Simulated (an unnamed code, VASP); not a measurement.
# ZrS2 in two plane-wave programs

One calculation is typed for both programs; each brings its own data sets. How far apart do they land? The structure shown is the end of the unnamed-code relaxation below.

Method: plane waves, with VASP 6.6.1 beside it; PBE with D3(BJ), in the unnamed code.

**1. The structure**

The cell holds 3 atoms: 1 Zr and 2 S. Its edges and angles: a = 3.649 Å, b = 3.649 Å, c = 17.898 Å, α = 90.0°, β = 90.0°, γ = 120.0°. Vacuum lies along c.

**2. The unnamed code: relaxation, PBE with D3(BJ)**

The unnamed code runs on its PAW soft_1 files.

This run makes the geometry at which the two programs are then compared.

Input file input.yaml:

```yaml
crystal:
  lattice:
    - [3.6215, 0.0, 0.0]
    - [-1.81075, 3.136311, 0.0]
    - [0.0, 0.0, 17.89845]
  atoms:
    - { symbol: Zr, position: [0.0, 0.0, 0.5] }
    - { symbol: S, position: [0.66666667, 0.33333333, 0.4190307] }
    - { symbol: S, position: [0.33333333, 0.66666667, 0.5809693] }
kpoints:
  mp_grid: { grid: [11, 11, 2] }
scf:
  occupations: { method: fermi_dirac, width: 0.02 }
hamiltonian:
  xc: pbe
  pseudopotentials: { kind: paw, paw: { folder: soft_1 } }
  dispersion: d3bj
basis:
  ecutwfc: 600
output:
  forces: true
  stress: true
relax:
  f_tol: 0.005
  max_steps: 70
  cell: { stress_tol: 0.02, p_target: 0, fix: [c, alpha, beta, gamma] }
```

Started as:

```
dft run input.yaml --threads 4 --pin off --max-ram 10240MiB --backend cpu --events-out ev --progress --plain --runs-dir out
```

Numbers of over 12 decimals in the logs are rounded to 6 here.

What it wrote:

```text
Warning: crystal.symmetry: narrowed to the stabiliser of the fixed cell quantities (relax.cell.fix) — unitary ops 12 → 4. The narrowing is safe, since a smaller group never makes results wrong: the run goes on under it, on as many k-points as the starting group would need, or more. Excluded: 8 operations that would move a fixed cell quantity at a test strain (relax.cell.fix fixes c, alpha, beta, gamma). The cell can leave their symmetry as it relaxes.
Engine: dft, x86_64-unknown-linux-gnu
Pseudopotentials: kind: paw
Pseudopotential: Zr, paw, valence charge 12, recommended cutoff 420 eV (normal), soft_1/Zr.paw
Pseudopotential: S, paw, valence charge 6, recommended cutoff 420 eV (normal), soft_1/S.paw
Functional definition: PBE
  parameter kappa = 0.804
  parameter beta = 0.066725
  exchange = pbe_x(kappa = kappa, mu = beta*pi^2/3)
  correlation = pbe_c(beta = beta)
Crystal: 3 atoms, lattice volume = 203.293 Å³
Basis set: ecut = 600 eV, 6809 PW (Γ), exchange–correlation on 60×60×288 points (8 copies of the dense FFT grid, shifted against one another)
Bands: 16, of which v1, the nominal top of the filled ones, is band 12 counted from 1 (11 counted from 0)
Symmetry: 4 space group operations
k-points: 72 of 242
Non-local potential: Zr, projectors of the file, l = 0: 3, l = 1: 2, l = 2: 2, l = 3: 1
Non-local potential: S, projectors of the file, l = 0: 2, l = 1: 2, l = 2: 1
PAW form: soft (Blöchl's): semilocal exchange-correlation on the pseudo side does not see the compensation charge
PAW one-centre angular grid: Zr, 590 points (default); XC on 64 Gauss nodes
PAW one-centre angular grid: S, 110 points (default); XC on 64 Gauss nodes
Initial density: superposition of atomic densities (neutral atoms: chi_scale 0, normalization atom)
Initial wavefunctions: pseudopotential atomic-orbital guess
Functional: x = pbe(κ = 0.804, μ = 0.219515), c = pbe(β = 0.066725)
SCF iter   1: F=—  HF=-5994.216372 eV  |F-HF|=—  |Δ(HF+E_count)|=         —  Δρ=2.93e-2  dr2=2.76e0  ethr=3.10e-3  ⟨swp⟩=11.5  Hψ=9370  notcnv=0
preconditioner: auto → none  [insulator: Δε(μ)=1.955 eV  Ē_g=8.611 eV  σ=0.020 eV  W_gap=1.00  n_scr=10 (ndim 8)  ℏωp=10.4 eV  f_vac=0.625  D(μ)=0.00/eV (n_scr^D=0)  ε∞_Penn≈2.5]
SCF iter   2: F=—  HF=-5993.509207 eV  |F-HF|=—  |Δ(HF+E_count)|=   7.07e-1  Δρ=1.45e-2  dr2=6.99e-1  ethr=3.10e-3  ⟨swp⟩=4.7  Hψ=4013  notcnv=0
SCF iter   3: F=—  HF=-5993.446239 eV  |F-HF|=—  |Δ(HF+E_count)|=   6.30e-2  Δρ=8.13e-3  dr2=3.26e-1  ethr=2.91e-3  ⟨swp⟩=3.0  Hψ=2148  notcnv=0
SCF iter   4: F=—  HF=-5993.394027 eV  |F-HF|=—  |Δ(HF+E_count)|=   5.22e-2  Δρ=4.09e-3  dr2=3.57e-2  ethr=1.36e-3  ⟨swp⟩=2.1  Hψ=1996  notcnv=0
SCF iter   5: F=—  HF=-5993.392612 eV  |F-HF|=—  |Δ(HF+E_count)|=   1.42e-3  Δρ=8.93e-4  dr2=1.04e-3  ethr=1.49e-4  ⟨swp⟩=3.1  Hψ=1952  notcnv=0
SCF iter   6: F=—  HF=-5993.392738 eV  |F-HF|=—  |Δ(HF+E_count)|=   1.26e-4  Δρ=1.80e-4  dr2=5.31e-5  ethr=4.32e-6  ⟨swp⟩=2.3  Hψ=1875  notcnv=0
SCF iter   7: F=—  HF=-5993.392865 eV  |F-HF|=—  |Δ(HF+E_count)|=   1.27e-4  Δρ=3.69e-5  dr2=1.64e-6  ethr=2.21e-7  ⟨swp⟩=2.3  Hψ=1995  notcnv=0
SCF iter   8: F=—  HF=-5993.392865 eV  |F-HF|=—  |Δ(HF+E_count)|=   1.80e-7  Δρ=1.52e-5  dr2=4.95e-7  ethr=6.84e-9  ⟨swp⟩=2.0  Hψ=1678  notcnv=0
SCF iter   9: F=-5993.392865 eV  HF=-5993.392865 eV  |F-HF|=5.63e-9  |Δ(HF+E_count)|=   7.64e-8  Δρ=1.55e-6  dr2=8.30e-9  ethr=4.17e-10  ⟨swp⟩=4.0  Hψ=5424  notcnv=0
SCF 1 converged in 9 iterations: F = -5993.392865 eV  dr2 = 8.30e-9
  greatest PAW one-centre occupation: 0.997 electrons in one spin orbital (limit 2), on the Zr atom at site 0 (counted from 0), in its partial waves of l = 0
relax step   1: F+E_penalty+E_count = -5993.39286499 eV  Δ(F+E_penalty+E_count) = +0.000e0 eV  max|allowed force component| = 2.600e-1 eV/Å  Δτ_max = 0.0000 Å  P = +0.691 GPa  Ω = 203.293 Å³  fix = [c, alpha, beta, gamma]  reactions: c +0.588 GPa; alpha -0.000, beta +0.000, gamma -0.000 GPa/rad  (9 SCF iters, dr2 threshold 1.00e-7 eV, accepted)
[...]
relax step   2: F+E_penalty+E_count = -5993.39795516 eV  Δ(F+E_penalty+E_count) = -5.090e-3 eV  max|allowed force component| = 2.193e-1 eV/Å  Δτ_max = 0.0295 Å  P = -0.351 GPa  Ω = 206.217 Å³  energy of the carried Pulay correction = -4.592e-6 eV  fix = [c, alpha, beta, gamma]  reactions: c -0.510 GPa; alpha +0.000, beta -0.000, gamma +0.000 GPa/rad  (6 SCF iters, dr2 threshold 3.00e-7 eV, accepted)
[...]
relax step   3: F+E_penalty+E_count = -5993.40213970 eV  Δ(F+E_penalty+E_count) = -4.185e-3 eV  max|allowed force component| = 7.634e-3 eV/Å  Δτ_max = 0.0226 Å  P = -0.030 GPa  Ω = 206.809 Å³  energy of the carried Pulay correction = -5.514e-6 eV  fix = [c, alpha, beta, gamma]  reactions: c +0.011 GPa; alpha -0.000, beta +0.000, gamma -0.000 GPa/rad  (6 SCF iters, dr2 threshold 3.00e-7 eV, accepted)
[...]
relax step   4: F+E_penalty+E_count = -5993.40223995 eV  Δ(F+E_penalty+E_count) = -1.002e-4 eV  max|allowed force component| = 7.896e-5 eV/Å  Δτ_max = 0.0026 Å  P = -0.004 GPa  Ω = 206.338 Å³  energy of the carried Pulay correction = -4.781e-6 eV  fix = [c, alpha, beta, gamma]  reactions: c -0.006 GPa; alpha +0.000, beta -0.000, gamma +0.000 GPa/rad  (6 SCF iters, dr2 threshold 6.59e-9 eV, accepted)
[...]
relax step   5: F+E_penalty+E_count = -5993.40224454 eV  Δ(F+E_penalty+E_count) = -4.589e-6 eV  max|allowed force component| = 7.310e-5 eV/Å  Δτ_max = 0.0000 Å  P = -0.004 GPa  Ω = 206.338 Å³  fix = [c, alpha, beta, gamma]  reactions: c -0.006 GPa; alpha +0.000, beta -0.000, gamma +0.000 GPa/rad  stress off target by 2.56e-3 GPa on what of the cell is left free  SCF on the basis re-selected at this cell (its energy is not comparable with the rows above)  (6 SCF iters)
basis re-selected at this cell: Δ(F+E_penalty+E_count) = -4.589e-6 eV, ΔP = -0.000 GPa vs the last step (what re-selecting the basis moved, of the pressure what is left beyond the Pulay correction that the steps carried, after the strain that the cell walked since its last selection, with what the two solves' SCF thresholds leave and, on support functions, any second-order correction that the steps lacked; it is no m [...]
SCF converged after 6 iterations
Free energy (F): -5993.402245 eV
Harris-Foulkes:  -5993.402245 eV  (|F-HF|=2.30e-9)
Internal energy: -5993.402245 eV  (E = F + TS)
E sigma→0 (E₀):  -5993.402245 eV
Fermi energy:    -1.452881 eV
--- Per-component energies (eV) ---
  E_band       = -379.510194
  E_kinetic    = 526.812292
  E_local      = -9023.732011  (includes V_loc(G=0)·N_el)
  E_nonlocal   = 141.548018
  E_hartree    = 4218.839984
  E_xc         = -333.189211
  E_vxc        = -348.921428  (∫ρ·V_xc dr)
  E_paw        = -4180.356766  (= ΣΔE_a)
  E_vpaw       = -112.897041  (= ΣTr[D̂ρ^β])
  E_aug_tail   = -0.000005  (compensation charges beyond the density's cutoff)
  E_ewald      = 2657.413864
  E_disp       = -0.738410  (pairwise vdW)
  E_smearing   = -0.000000  (= −TS)
  E_closure    = -0.000000  (closes the sum)
  Σ components = -5993.402245   (vs F -5993.402245, Δ=0.00e0)
--- Forces (eV/Å), atoms counted from 1 ---
  atom   1  Zr    -0.00000000     0.00000000     0.00000000
  atom   2  S     -0.00000045     0.00000026    -0.00007310
  atom   3  S      0.00000045    -0.00000026     0.00007310
  max |Σ_I F_I| component: 0.00e0 eV/Å
--- Stress (GPa, compression-positive) ---
       -0.002556      -0.000000       0.000001
       -0.000000      -0.002557      -0.000001
        0.000001      -0.000001      -0.005834
  P = ⅓ Tr σ = -0.0036 GPa (-0.036 kbar)
--- Relaxed structure (4 steps of the walk, 4 accepted, 1 SCFs on fresh bases) ---
  F+E_penalty+E_count = -5993.40224454 eV   max|allowed force component| = 7.310e-5 eV/Å   (the final SCF, on the basis selected at the relaxed cell)
  cell:  # Å, volume = 206.3378 Å³
    - [3.648517, 3.9846284652994523e-19, 0]
    - [-1.824259, 3.159709, 0]
    - [0, 0, 17.89845]
  atoms:
    - { symbol: Zr, position: [0, 0, 0.5] }
    - { symbol: S, position: [0.666667, 0.333333, 0.418498] }
    - { symbol: S, position: [0.333333, 0.666667, 0.581502] }
```

Together with a second run for the bands and any earlier pass of the relaxation (not shown), it took 31 s on 4 threads of Intel Xeon Platinum 8223CL at 3.00GHz (Skylake/Cascade Lake), shared host.

The column dr2 measures how far the density is from self-consistency, as an energy; F and HF (Harris–Foulkes) agree once it is small.

**3. VASP: single point, PBE with D3(BJ), pair 1**

The same cell, functional, mesh and smearing now go to VASP, with its own data sets.

Lines of VASP's logs that name or quote its potential files are left out.

Input file INCAR:

```
SYSTEM = ZrS2
PREC = Accurate
ENCUT = 500
EDIFF = 1E-06
NELM = 120
ISMEAR = -1
SIGMA = 0.02
LREAL = .FALSE.
ALGO = Normal
GGA = PE
IVDW = 12
NBANDS = 18
LASPH = .TRUE.
LORBIT = 11
LWAVE = .FALSE.
LCHARG = .FALSE.
ISIF = 2
GGA_COMPAT = .FALSE.
EFERMI = MIDGAP
KPAR = 2
```

Input file POSCAR:

```
ZrS2
1.0
    3.6485172498      0.0000000000      0.0000000000
   -1.8242586249      3.1597086245      0.0000000000
    0.0000000000      0.0000000000     17.8984500000
Zr S
1 2
Direct
    0.0000000000      0.0000000000      0.5000000000
    0.6666666781      0.3333333219      0.4184983157
    0.3333333219      0.6666666781      0.5815016843
```

Input file KPOINTS:

```
Automatic mesh
0
Gamma
11 11 2
0 0 0
```

The projector-augmented-wave data sets are Zr_sv and S (PBE family, release 64).

Started as:

```
mpirun -np 2 vasp_std
```

What it wrote:

```text
[banner, memory and clock lines left out]
running    2 mpi-ranks, on    1 nodes
 distrk:  each k-point on    1 cores,    2 groups
 distr:  one band on    1 cores,    1 groups

 POSCAR found type information on POSCAR ZrS
 POSCAR found :  2 types and       3 ions
 LDA part: xc-table for (Slater+PW92), standard interpolation
 POSCAR, INCAR and KPOINTS ok, starting setup
 FFT: planning ... GRIDC
 FFT: planning ... GRID_SOFT
 FFT: planning ... GRID
 WAVECAR not read
 entering main loop
       N       E                     dE             d eps       ncg     rms          rms(c)
DAV:   1     0.192133260265E+03    0.19213E+03   -0.10332E+04  1304   0.101E+03
DAV:   2    -0.312469657493E+01   -0.19526E+03   -0.19145E+03  1556   0.248E+02
DAV:   3    -0.229447136128E+02   -0.19820E+02   -0.19745E+02  2020   0.738E+01
DAV:   4    -0.235140644474E+02   -0.56935E+00   -0.56840E+00  1646   0.120E+01
DAV:   5    -0.235582580279E+02   -0.44194E-01   -0.44186E-01  1860   0.234E+00    0.161E+01
DAV:   6    -0.214842288897E+02    0.20740E+01   -0.68913E+00  1326   0.147E+01    0.786E+00
DAV:   7    -0.214253329448E+02    0.58896E-01   -0.68010E-01  1790   0.450E+00    0.329E+00
DAV:   8    -0.214297607060E+02   -0.44278E-02   -0.82381E-02  1534   0.176E+00    0.646E-01
DAV:   9    -0.214279302551E+02    0.18305E-02   -0.94578E-03  1590   0.626E-01    0.463E-01
DAV:  10    -0.214270607660E+02    0.86949E-03   -0.28475E-03  1624   0.358E-01    0.261E-01
DAV:  11    -0.214270400997E+02    0.20666E-04   -0.27253E-04  1528   0.116E-01    0.550E-02
DAV:  12    -0.214268621197E+02    0.17798E-03   -0.50792E-04  1550   0.933E-02    0.583E-02
DAV:  13    -0.214269080991E+02   -0.45979E-04   -0.12089E-05  1510   0.178E-02    0.330E-02
DAV:  14    -0.214271283725E+02   -0.22027E-03   -0.55470E-05  1458   0.364E-02    0.279E-02
DAV:  15    -0.214271453391E+02   -0.16967E-04   -0.18319E-05  1572   0.150E-02    0.161E-02
DAV:  16    -0.214271922123E+02   -0.46873E-04   -0.84167E-06  1504   0.117E-02    0.513E-03
DAV:  17    -0.214272204966E+02   -0.28284E-04   -0.10971E-06  1358   0.398E-03    0.530E-03
DAV:  18    -0.214272641487E+02   -0.43652E-04   -0.36385E-06  1292   0.576E-03    0.239E-03
DAV:  19    -0.214272781311E+02   -0.13982E-04   -0.85090E-07  1308   0.279E-03    0.390E-04
DAV:  20    -0.214272830312E+02   -0.49001E-05   -0.27249E-07  1200   0.144E-03    0.461E-04
DAV:  21    -0.214272846043E+02   -0.15731E-05   -0.80682E-08  1130   0.732E-04    0.275E-04
DAV:  22    -0.214272849353E+02   -0.33099E-06   -0.14687E-08   994   0.349E-04
   1 F= -.22165611E+02 E0= -.22165611E+02  d E =-.564175E-13
```

OUTCAR, selected parts (step 3):

```text
ion  position               nearest neighbor table
   1  0.000  0.000  0.500-   2 2.56   3 2.56   2 2.56   3 2.56   2 2.56   3 2.56
   2  0.667  0.333  0.418-   1 2.56   1 2.56   1 2.56
   3  0.333  0.667  0.582-   1 2.56   1 2.56   1 2.56

  LATTYP: Found a hexagonal cell.
 ALAT       =     3.6485172498
 C/A-ratio  =     4.9056777794

 Subroutine GETGRP returns: Found 12 space group operations
 (whereof 12 operations were pure point group operations)

The static configuration has the point symmetry D_3d.

 Found     32 irreducible k-points:

   k-points           NKPTS =     32   k-points in BZ     NKDIM =     32   number of bands    NBANDS=     18

   dimension x,y,z NGX =    28 NGY =   28 NGZ =  140
   dimension x,y,z NGXF=    56 NGYF=   56 NGZF=  280

   ENCUT  =  500.0 eV  36.75 Ry    6.06 a.u.   6.65  6.65 32.63*2*pi/ulx,y,z

   NELECT =      24.0000    total number of electrons

 k-points in reciprocal lattice and weights: Automatic mesh
   0.00000000  0.00000000  0.00000000       0.004
   0.09090909  0.00000000  0.00000000       0.025
   0.18181818  0.00000000  0.00000000       0.025
   0.27272727  0.00000000  0.00000000       0.025
   0.36363636  0.00000000  0.00000000       0.025
   0.45454545  0.00000000  0.00000000       0.025
   0.09090909  0.09090909  0.00000000       0.025
   0.18181818  0.09090909  0.00000000       0.050
   0.27272727  0.09090909  0.00000000       0.050
[...]
0.27272727  0.27272727  0.50000000       0.025
   0.36363636  0.27272727  0.50000000       0.025

 average (electrostatic) potential at core
       1 -86.6159       2 -93.1252       3 -93.1252

 E-fermi :  -2.2327

 k-point     1 :       0.0000    0.0000    0.0000
  band No.  band energies     occupation
    ...
      8      -5.4031      2.00000
      9      -5.4031      2.00000
     10      -3.6751      2.00000
     11      -2.7915      2.00000
     12      -2.7915      2.00000
     13      -1.1047      0.00000
     14      -1.1047      0.00000
     15      -0.2218      0.00000
     16       2.4397      0.00000
     17       2.4397      0.00000
    ...

 k-point     2 :       0.0909    0.0000    0.0000
  band No.  band energies     occupation
    ...
      8      -5.5871      2.00000
      9      -5.3525      2.00000
     10      -3.4799      2.00000
     11      -3.3372      2.00000
     12      -3.0285      2.00000
     13      -1.0347      0.00000
     14      -0.8140      0.00000
     15      -0.1001      0.00000
     16       2.0348      0.00000
     17       2.3869      0.00000
    ...

 k-point     3 :       0.1818    0.0000    0.0000
  band No.  band energies     occupation
    ...
      8      -5.8661      2.00000
      9      -5.2352      2.00000
     10      -4.3739      2.00000
     11      -3.4258      2.00000
     12      -3.2340      2.00000
     13      -1.1395      0.00000
     14      -0.2785      0.00000
     15       0.2020      0.00000
     16       1.6806      0.00000
     17       2.3326      0.00000
    ...

 Edisp (eV)   -0.73833

  Total      -0.03064    -0.03064    -0.01434     0.00000     0.00000     0.00000
  in kB      -0.23792    -0.23792    -0.11131     0.00000     0.00000     0.00000
  external pressure =       -0.20 kB  Pullay stress =        0.00 kB

  energy-cutoff  :      500.00
  volume of cell :      206.34
      direct lattice vectors                 reciprocal lattice vectors
     3.648517250  0.000000000  0.000000000     0.274083945  0.158242439  0.000000000
    -1.824258625  3.159708624  0.000000000     0.000000000  0.316484878  0.000000000
     0.000000000  0.000000000 17.898450000     0.000000000  0.000000000  0.055870760

 POSITION                                       TOTAL-FORCE (eV/Angst)
 -----------------------------------------------------------------------------------
      0.00000      0.00000      8.94923        -0.000000      0.000000      0.000000
      1.82426      1.05324      7.49047         0.000000      0.000000     -0.006241
     -0.00000      2.10647     10.40798        -0.000000     -0.000000      0.006241
 -----------------------------------------------------------------------------------
    total drift:                                0.000000     -0.000000      0.000000

  FREE ENERGIE OF THE ION-ELECTRON SYSTEM (eV)
  ---------------------------------------------------
  free  energy   TOTEN  =       -22.1656106107 eV

  energy  without entropy=      -22.1656106107  energy(sigma->0) =      -22.16561061

 total charge
# of ion       s       p       d       tot
------------------------------------------
    1        2.173   6.024   1.441   9.638
    2        1.344   2.416   0.000   3.761
    3        1.344   2.416   0.000   3.761
--------------------------------------------------
tot          4.862  10.857   1.441  17.160

[... 3 further parts left out ...]
```

The run ends at a pressure of -0.02 GPa, with forces up to 0.0062 eV/Å.

**4. Side by side**

Known differences besides the potentials themselves: the cutoff is 600 eV in the unnamed code and 500 eV in VASP; the unnamed code's pressure holds a Pulay correction, VASP's none. Total energies have different zeros and are not compared.

Compared:

| quantity | unnamed code | VASP | difference |
| --- | --- | --- | --- |
| pressure (GPa) | 0.00 | -0.02 | +0.02 |
| gap on the k mesh (eV) | 1.120 | 1.118 | +0.003 |

The largest component of a force difference here is 6 meV/Å. A gap on the mesh is an upper bound, since the band edges may lie between its points. Where the cell holds vacuum, a pressure given here is an average over it and none of the material.

**5. The unnamed code: relaxation, PBE with D3(BJ)**

This run makes the geometry at which the two programs are then compared. This pair takes another cell of the material, with 6 atoms against 3 for the pair before.

The structure compared here is the end of the unnamed-code relaxation.

input.yaml, the sections that differ from step 2:

```yaml
crystal:
  lattice:
    - [3.6215, 0.0, 0.0]
    - [-1.81075, 3.136311, 0.0]
    - [0.0, 0.0, 23.54845]
  atoms:
    - { symbol: Zr, position: [0.0, 0.0, 0.38003457] }
    - { symbol: Zr, position: [0.0, 0.0, 0.61996543] }
    - { symbol: S, position: [0.66666667, 0.33333333, 0.3184923] }
    - { symbol: S, position: [0.66666667, 0.33333333, 0.55842317] }
    - { symbol: S, position: [0.33333333, 0.66666667, 0.44157683] }
    - { symbol: S, position: [0.33333333, 0.66666667, 0.6815077] }
# kpoints, scf, hamiltonian, basis, output, relax: as in step 2
```

Started as:

```
dft run input.yaml --threads 4 --pin off --max-ram 10240MiB --backend cpu --events-out ev --progress --plain --runs-dir out
```

What it wrote:

```text
[...]
Crystal: 6 atoms, lattice volume = 267.467 Å³
Basis set: ecut = 600 eV, 8981 PW (Γ), exchange–correlation on 60×60×384 points (8 copies of the dense FFT grid, shifted against one another)
Bands: 30, of which v1, the nominal top of the filled ones, is band 24 counted from 1 (23 counted from 0)
Symmetry: 4 space group operations
k-points: 72 of 242
[...]
- [-1.820886, 3.153868, 0]
    - [0, 0, 23.54845]
  atoms:
    - { symbol: Zr, position: [-1.895787695243004e-8, 1.8957876952430028e-8, 0.378129] }
    - { symbol: Zr, position: [1.895787695243004e-8, -1.8957876952430028e-8, 0.621871] }
    - { symbol: S, position: [0.666667, 0.333333, 0.316067] }
    - { symbol: S, position: [0.666667, 0.333333, 0.559936] }
    - { symbol: S, position: [0.333333, 0.666667, 0.440064] }
    - { symbol: S, position: [0.333333, 0.666667, 0.683933] }
[key lines of the parts left out:]
SCF converged after 8 iterations
Free energy (F): -11987.082505 eV
Fermi energy:    0.844839 eV
P = ⅓ Tr σ = -0.0034 GPa (-0.034 kbar)
```

Together with a second run for the bands and any earlier pass of the relaxation (not shown), it took 69 s on 4 threads of AMD EPYC 7B13 (Zen 3), shared host.

(Continued in part 2 of 2.)

[Lines on the potential files, build, host, timing and source positions are cut from VASP's logs without a mark.]

[Logs are printed without paths, hosts, clocks, repeated set-up lines and the standing remarks that a program may print on its own settings, such as how far it seeks lower states.]

[Hosts, paths, dates, database ids (printed as entryN), source tags and the programs' standing remarks are cut or masked in the printed files.]

[VASP runs that did not converge can be left out without a line of their own.]
